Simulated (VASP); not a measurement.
VASP runs on Hg (space group P2_1/c) share one base input (LDA (Ceperley-Alder, Perdew-Zunger), plane waves, VASP's LDA PAW potentials (set 64)) and change the settings named in each case.

**POSCAR**
```
Hg
1
    6.0740500000     0.0000000000     0.0000000000
    0.0000000000     6.4834300000     0.0000000000
   -2.4900380000     0.0000000000     5.7289920000
Hg
6
Direct
  0.0000000000   0.0000000000   0.0000000000
  0.0000000000   0.5000000000   0.5000000000
  0.5831100000   0.3572700000   0.7398600000
  0.4168900000   0.6427300000   0.2601400000
  0.4168900000   0.8572700000   0.7601400000
  0.5831100000   0.1427300000   0.2398600000
```

INCAR:
```
SYSTEM = Hg
PREC = Accurate
ENCUT = 300
EDIFF = 1E-6
NELM = 100
ALGO = Normal
LREAL = .FALSE.
LASPH = .TRUE.
ISMEAR = -1
SIGMA = 0.05
LMAXMIX = 6
LWAVE = .FALSE.
LCHARG = .FALSE.
ISIF = 2
```

### KPOINTS
```
Regular mesh
0
G
3 3 3
```

POTCAR, in this order: Hg (LDA.64 set). Program: vasp_std.

```csv
change,E(σ→0) (eV/atom),pressure (GPa),largest force (eV/Å)
base run,-0.6503,-3.66,0.115
"GGA = PS, POTCAR Hg (PBE.64 set)",-0.3884,…,…
"GGA_COMPAT = .FALSE., LNONCOLLINEAR = .TRUE., LSORBIT = .TRUE., MAGMOM = 0.0 0.0 0.0 0.0 0.0 0.0 0.0 0.0 0.0 0.0 0.0 0.0 0.0 0.0 0.0 0.0 0.0 0.0, program vasp_ncl",-0.8739,…,…
KPOINTS 1×1×1 Γ-centred mesh,-0.0860,1.13,0.866
```

Question: Complete the blanks.

Answer: 
- GGA = PS, POTCAR Hg (PBE.64 set), pressure (GPa): -2.31
- GGA = PS, POTCAR Hg (PBE.64 set), largest force (eV/Å): 0.067
- GGA_COMPAT = .FALSE., LNONCOLLINEAR = .TRUE., LSORBIT = .TRUE., MAGMOM = 0.0 0.0 0.0 0.0 0.0 0.0 0.0 0.0 0.0 0.0 0.0 0.0 0.0 0.0 0.0 0.0 0.0 0.0, program vasp_ncl, pressure (GPa): -3.99
- GGA_COMPAT = .FALSE., LNONCOLLINEAR = .TRUE., LSORBIT = .TRUE., MAGMOM = 0.0 0.0 0.0 0.0 0.0 0.0 0.0 0.0 0.0 0.0 0.0 0.0 0.0 0.0 0.0 0.0 0.0 0.0, program vasp_ncl, largest force (eV/Å): 0.133

Energies of different potentials or functionals have different zeros. Unless said otherwise, spin-orbit coupling is left out, though it shifts the bands of the heavy elements here.

Left out are runs that ran out of time, are held back, or changed the cell or the kind of run, fixed moments of cells without a moment, rows past the twelfth, gaps on odd meshes, pressures of charged cells and columns that move by less than the noise.

The structure comes from a computed database's Hg entry; how it stands against other phases isn't given here. The cell was not relaxed at this level, forces remain on its atoms.
